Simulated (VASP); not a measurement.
# Ca11NbO12 (a cell with a defect) in VASP: settings compared

The runs below take Ca11NbO12 (a cell with a defect) through single point, relaxation of the atoms, with PBEsol, HSE06.

Program: VASP 6.6.1. These are calculated values, not measurements. Logs are shortened: lines on timing, memory, paths and dates and some standing lists are left out, and cuts for length are marked.

### 1 The cell of the first run

The cell holds a defect, 24 atoms: a = 6.742 Å, b = 6.742 Å, c = 10.114 Å, α = 60.00°, β = 60.00°, γ = 60.00°.

### 2 Single point, PBEsol

INCAR reads:

```
SYSTEM = Ca11NbO12
PREC = Accurate
ENCUT = 520
EDIFF = 1E-6
ISMEAR = -1
SIGMA = 0.05
LREAL = Auto
LASPH = .True.
NELM = 100
ALGO = Normal
ISIF = 2
LWAVE = .False.
LCHARG = .False.
GGA = PS
NELECT = 192.0
ISYM = 0
NBANDS = 116
```

KPOINTS reads:

```
Automatic mesh
0
Gamma
  1 1 1
  0.25 0.25 0.25
```

POSCAR reads:

```
Ca11NbO12
1.0
    0.0000000000      4.7676000000      4.7676000000
    4.7676000000      0.0000000000      4.7676000000
    7.1514000000      7.1514000000      0.0000000000
O Ca Nb
12 11 1
Direct
    0.7139350000      0.2846540000      0.1909050000
    0.2851860000      0.7164950000      0.4760310000
    0.7578310000      0.2423190000      0.8334640000
    0.2836800000      0.7148870000      0.1909190000
    0.7155470000      0.2861580000      0.4760520000
    0.2412860000      0.7588360000      0.8334140000
    0.2859920000      0.2869260000      0.4743140000
    0.7132110000      0.7142400000      0.1926060000
    0.7567460000      0.7577670000      0.8255460000
    0.2494360000      0.2504450000      0.1688430000
    0.2422860000      0.2433440000      0.8414040000
    0.7497500000      0.7506800000      0.4980370000
    0.0062470000      0.0073360000      0.9877340000
    0.9927100000      0.9937980000      0.6791750000
    0.9995260000      0.0005980000      0.3334690000
    0.4991470000      0.5002580000      0.9973720000
    0.4998880000      0.5009350000      0.6695480000
    0.0010920000      0.4979750000      0.9997020000
    0.4995810000      0.0005780000      0.3334590000
    0.9979640000      0.5031430000      0.6672410000
    0.4969200000      0.0022010000      0.9997100000
    0.9995370000      0.5005770000      0.3334590000
    0.5021670000      0.9989530000      0.6672350000
    0.4995060000      0.5005740000      0.3334760000
```

Potentials or basis: VASP PAW PBE potentials, release 64 (O, Ca_sv, Nb_sv).

The run is started by

```sh
cat potpaw_PBE.64/O/POTCAR potpaw_PBE.64/Ca_sv/POTCAR potpaw_PBE.64/Nb_sv/POTCAR > POTCAR
mpirun -np 1 vasp_std > vasp.out
```

OUTCAR:

```text
SYSTEM = Ca11NbO12
   PREC = Accurate
   ENCUT = 520
   EDIFF = 1E-6
   ISMEAR = -1
   LREAL = Auto
   LASPH = .True.
   NELM = 100
   ISIF = 2
   GGA = PS
   NELECT = 192.0
   ISYM = 0

 ion  position               nearest neighbor table
   1  0.714  0.285  0.191-  24 2.05  19 2.40  15 2.40  18 2.41  16 2.43
   2  0.285  0.716  0.476-  24 2.05  19 2.40  15 2.40  20 2.41  17 2.43
   3  0.758  0.242  0.833-  13 2.29  14 2.29  20 2.39  21 2.39  16 2.40  17 2.40
   4  0.284  0.715  0.191-  24 2.05  22 2.40  15 2.41  21 2.41  16 2.43
   5  0.716  0.286  0.476-  24 2.05  22 2.40  15 2.40  23 2.41  17 2.43
   6  0.241  0.759  0.833-  14 2.29  13 2.29  23 2.39  18 2.39  17 2.40  16 2.40
   7  0.286  0.287  0.474-  24 2.04  19 2.40  22 2.40  23 2.43  20 2.43
   8  0.713  0.714  0.193-  24 2.04  22 2.40  19 2.40  18 2.43  21 2.43
   9  0.757  0.758  0.826-  14 2.25  23 2.35  20 2.35  18 2.41  21 2.41  16 2.46
  10  0.249  0.250  0.169-  22 2.37  19 2.37  16 2.38  15 2.38  21 2.39  18 2.39
  11  0.242  0.243  0.841-  13 2.25  18 2.35  21 2.35  20 2.41  23 2.41  17 2.46
  12  0.750  0.751  0.498-  22 2.37  19 2.37  15 2.38  17 2.38  20 2.39  23 2.39
  13  0.006  0.007  0.988-  11 2.25   3 2.29   6 2.29
  14  0.993  0.994  0.679-   9 2.25   6 2.29   3 2.29
  15  1.000  0.001  0.333-  12 2.38  10 2.38   5 2.40   1 2.40   2 2.40   4 2.41
  16  0.499  0.500  0.997-  10 2.38   6 2.40   3 2.40   4 2.43   1 2.43   9 2.46
  17  0.500  0.501  0.670-  12 2.38   6 2.40   3 2.40   2 2.43   5 2.43  11 2.46
  18  0.001  0.498  1.000-  11 2.35   6 2.39  10 2.39   9 2.41   1 2.41   8 2.43
  19  0.500  0.001  0.333-  12 2.37  10 2.37   8 2.40   7 2.40   1 2.40   2 2.40
  20  0.998  0.503  0.667-   9 2.35   3 2.39  12 2.39  11 2.41   2 2.41   7 2.43
  21  0.497  0.002  1.000-  11 2.35   3 2.39  10 2.39   9 2.41   4 2.41   8 2.43
  22  1.000  0.501  0.333-  12 2.37  10 2.37   8 2.40   7 2.40   5 2.40   4 2.40
  23  0.502  0.999  0.667-   9 2.35   6 2.39  12 2.39  11 2.41   5 2.41   7 2.43
  24  0.500  0.501  0.333-   7 2.04   8 2.04   4 2.05   2 2.05   1 2.05   5 2.05

IMPORTANT INFORMATION: All symmetrisations will be switched off!
NOSYMM: (Re-)initialisation of all symmetry stuff for point group C_1.

----------------------------------------------------------------------------------------

                                     Primitive cell

  volume of cell :     325.1028

  direct lattice vectors                    reciprocal lattice vectors
     0.000000000  4.767600000  4.767600000    -0.104874570  0.104874570  0.104874570
     4.767600000  0.000000000  4.767600000     0.104874570 -0.104874570  0.104874570
     7.151400000  7.151400000  0.000000000     0.069916380  0.069916380 -0.069916380

  length of vectors
     6.742404580  6.742404580 10.113606870     0.181648084  0.181648084  0.121098722

  position of ions in fractional coordinates (direct lattice)
     0.713935000  0.284654000  0.190905000
     0.285186000  0.716495000  0.476031000
     0.757831000  0.242319000  0.833464000
     0.283680000  0.714887000  0.190919000
     0.715547000  0.286158000  0.476052000
     0.241286000  0.758836000  0.833414000
[... 16 lines left out ...]
     0.502167000  0.998953000  0.667235000
     0.499506000  0.500574000  0.333476000

  ion indices of the primitive-cell ions
   primitive index   ion index
                 1           1
                 2           2
                 3           3
                 4           4
                 5           5
                 6           6
[... 16 lines left out ...]
                23          23
                24          24

----------------------------------------------------------------------------------------

 KPOINTS: Automatic mesh

Automatic generation of k-mesh.
 Grid dimensions read from file:
 generate k-points for:    1    1    1

 Generating k-lattice:

  Cartesian coordinates                     Fractional coordinates (reciprocal lattice)
    -0.104874570  0.104874570  0.104874570     1.000000000  0.000000000  0.000000000
     0.104874570 -0.104874570  0.104874570     0.000000000  1.000000000  0.000000000
     0.069916380  0.069916380 -0.069916380     0.000000000  0.000000000  1.000000000

  Length of vectors
     0.181648084  0.181648084  0.121098722

  Shift w.r.t. Gamma in fractional coordinates (k-lattice)
     0.250000000  0.250000000  0.250000000

 Subroutine IBZKPT returns following result:
 ===========================================

 Found      1 irreducible k-points:

 Following reciprocal coordinates:
            Coordinates               Weight
  0.250000  0.250000  0.250000      2.000000
   k-points           NKPTS =      1   k-points in BZ     NKDIM =      1   number of bands    NBANDS=    116
   number of dos      NEDOS =    301   number of ions     NIONS =     24
   total plane-waves  NPLWV = 200000
   dimension x,y,z NGX =    50 NGY =   50 NGZ =   80
   dimension x,y,z NGXF=   100 NGYF=  100 NGZF=  160
   ions per type =              12  11   1
   NGX,Y,Z   is equivalent  to a cutoff of  12.33, 12.33, 13.15 a.u.
   NGXF,Y,Z  is equivalent  to a cutoff of  24.66, 24.66, 26.30 a.u.
 SYSTEM =  Ca11NbO12
   PREC   = accura    normal or accurate (medium, high low for compatibility)
   ISTART =      0    job   : 0-new  1-cont  2-samecut
   ICHARG =      2    charge: 1-file 2-atom 10-const
   ISPIN  =      1    spin polarized calculation?
   LNONCOLLINEAR =      F non collinear calculations
   LSORBIT =      F    spin-orbit coupling
   LASPH  =      T    aspherical Exc in radial PAW
   ENCUT  =  520.0 eV  38.22 Ry    6.18 a.u.  12.54 12.54 18.80*2*pi/ulx,y,z
   NELM   =    100;   NELMIN=  2; NELMDL= -5     # of ELM steps
   EDIFF  = 0.1E-05   stopping-criterion for ELM
   LREAL  =      T    real-space projection
   EDIFFG = 0.1E-04   stopping-criterion for IOM
   NSW    =      0    number of steps for IOM
   IBRION =     -1    ionic relax: 0-MD 1-quasi-New 2-CG
   NFREE  =      0    steps in history (QN), initial steepest desc. (CG)
   ISIF   =      2    stress and relaxation
   ISYM   =      0    0-nonsym 1-usesym 2-fastsym
   POTIM  = 0.5000    time-step for ionic-motion
   TEBEG  =    0.0;   TEEND  =   0.0 temperature during run
   PSTRESS=    0.0 pullay stress
   NELECT =     192.0000    total number of electrons
   NUPDOWN=      -1.0000    fix difference up-down
   EMIN   =  10.00;   EMAX   =-10.00  energy-range for DOS
   EFERMI =   0.00;   METHOD = LEGACY
   ISMEAR =    -1;   SIGMA  =   0.05  broadening in eV -4-tet -1-fermi 0-gaus
   EFERMI_NEDOS =   21; number of points for ismear=-14 and -15
   IALGO  =     38    algorithm
   IMIX   =      4    mixing-type and parameters
     AMIX     =   0.40;   BMIX     =  1.00
     AMIX_MAG =   1.60;   BMIX_MAG =  1.00
  volume/ion in A,a.u.               =      13.55        91.41
  Fermi-wavevector in a.u.,A,eV,Ry     =   1.373520  2.595577 25.668172  1.886557
  Thomas-Fermi vector in A             =   2.499030
   LORBIT       =      0    0 simple, 1 ext, 2 COOP (PROOUT), +10 PAW based schemes
   GGA     = PS    functional components
   LHFCALC =     F    Hartree Fock is set to
   AEXX    =    0.0000 exact exchange contribution
   IVDW    =     0    specifies the selected vdW correction
   LEPSILON=     F    determine dielectric tensor
   LRPA    =     F    only Hartree local field effects (RPA)
 non-spin polarized calculation
  energy-cutoff  :      520.00
  volume of cell :      325.10
 maximum number of plane-waves:      8768
 NGX is ok and might be reduce to    50
   NGX = 25   NGY = 25   NGZ = 37

 number of electron     192.0000004 magnetization

 Free energy of the ion-electron system (eV)
  ---------------------------------------------------
  ext. energy  EPLUGINS =         0.00000000
  ---------------------------------------------------
  free energy    TOTEN  =      -183.27535383 eV

  energy without entropy =     -183.27535383  energy(sigma->0) =     -183.27535383

 E-fermi :   4.0648     XC(G=0): -10.7586

 val. band max:        2.6845669866   @ k =   0.2500   0.2500   0.2500
 cond. band min:       5.8790465042   @ k =   0.2500   0.2500   0.2500
 fundamental gap:      3.1944795176
 Fermi energy:         4.0647676512

 k-point     1 :       0.2500    0.2500    0.2500
  band No.  band energies     occupation
      1     -51.9272      2.00000
      2     -34.9181      2.00000
      3     -34.8851      2.00000
      4     -34.4393      2.00000
      5     -34.3593      2.00000
      6     -34.3208      2.00000
[... 100 lines left out ...]
    107       8.6778      0.00000
    108       8.8325      0.00000
 [bands above 108 left out]

------------------------ aborting loop because EDIFF is reached ----------------------------------------

  FORCE on cell =-STRESS in cart. coord.  units (eV):
  Direction    XX          YY          ZZ          XY          YZ          ZX
  --------------------------------------------------------------------------------------
  -------------------------------------------------------------------------------------
  Total      -23.6396601    -23.6473289    -23.8810102     -1.3069861      0.2425287      0.2430113
  in kB     -116.5013943   -116.5391876   -117.6908201     -6.4411123      1.1952343      1.1976129
  external PRESSURE =    -116.9104673 kB  Pullay stress =       0.0000000 kB

 VOLUME and BASIS-vectors are now :
 -----------------------------------------------------------------------------
  energy-cutoff  :      520.00
  volume of cell :      325.10
      direct lattice vectors                 reciprocal lattice vectors
     0.000000000  4.767600000  4.767600000    -0.104874570  0.104874570  0.104874570
     4.767600000  0.000000000  4.767600000     0.104874570 -0.104874570  0.104874570
     7.151400000  7.151400000  0.000000000     0.069916380  0.069916380 -0.069916380

 POSITION                                       TOTAL-FORCE (eV/Angst)
 -----------------------------------------------------------------------------------
      2.72235      4.76899      4.76087         0.018672     -0.004623      0.006754
      6.82025      4.76394      4.77561        -0.019172      0.003769     -0.006008
      7.11571      9.57347      4.76832        -0.000554     -0.003995     -0.000360
      4.77363      2.71781      4.76077        -0.003609      0.017017      0.006563
      4.76873      6.81588      4.77573         0.005278     -0.022768     -0.006639
      9.57790      7.11043      4.76818         0.001087     -0.000356      0.000430
[... 16 lines left out ...]
      9.53427      7.16580      7.15674         0.000431     -0.018553      0.010349
      4.77136      4.76627      4.76798        -0.000958      0.003801      0.004615
 -----------------------------------------------------------------------------------
    total drift:                                0.003167     -0.000922      0.007194

  FREE ENERGIE OF THE ION-ELECTRON SYSTEM (eV)
  ---------------------------------------------------
  free  energy   TOTEN  =      -183.2753538337 eV

  energy  without entropy=     -183.2753538337  energy(sigma->0) =     -183.27535383
```

Wall time 2.9 min (1 thread of Intel Xeon Platinum 8375C at 2.90GHz (Ice Lake), shared host); peak memory 0.45 GiB.

Results:

| Property | Result |
| --- | --- |
| Free energy | -183.2754 eV |
| Largest force | 0.067 eV/Å |

Forces on the atoms (eV/Å):
```
O    0.019 -0.005  0.007
O   -0.019  0.004 -0.006
O   -0.001 -0.004  0.000
O   -0.004  0.017  0.007
O    0.005 -0.023 -0.007
O    0.001  0.000  0.000
O    0.005  0.004  0.033
O   -0.006 -0.006 -0.035
O    0.009  0.009 -0.007
O   -0.004 -0.004  0.006
O   -0.007 -0.005  0.006
O    0.007  0.007 -0.006
Ca   0.029  0.031 -0.049
Ca  -0.030 -0.029  0.052
Ca  -0.001  0.001  0.000
Ca   0.004  0.006  0.007
Ca  -0.006 -0.005 -0.007
Ca   0.017  0.001 -0.011
Ca  -0.001 -0.001 -0.002
Ca  -0.018 -0.001  0.011
Ca  -0.001  0.017 -0.012
Ca   0.000  0.000 -0.001
Ca   0.000 -0.019  0.010
Nb  -0.001  0.004  0.005
```

Caveat: the k points lie up to 1.14 Å⁻¹ apart, too coarse for converged energies, forces and pressures; the cell carries a net charge on a neutralising background, which shifts energy and pressure; the cell is charged against a uniform background, so pressure and absolute levels hang on convention; the PAW data sets were made with another functional, which shifts forces and pressure a little.

(Continued in part 2 of 3.)
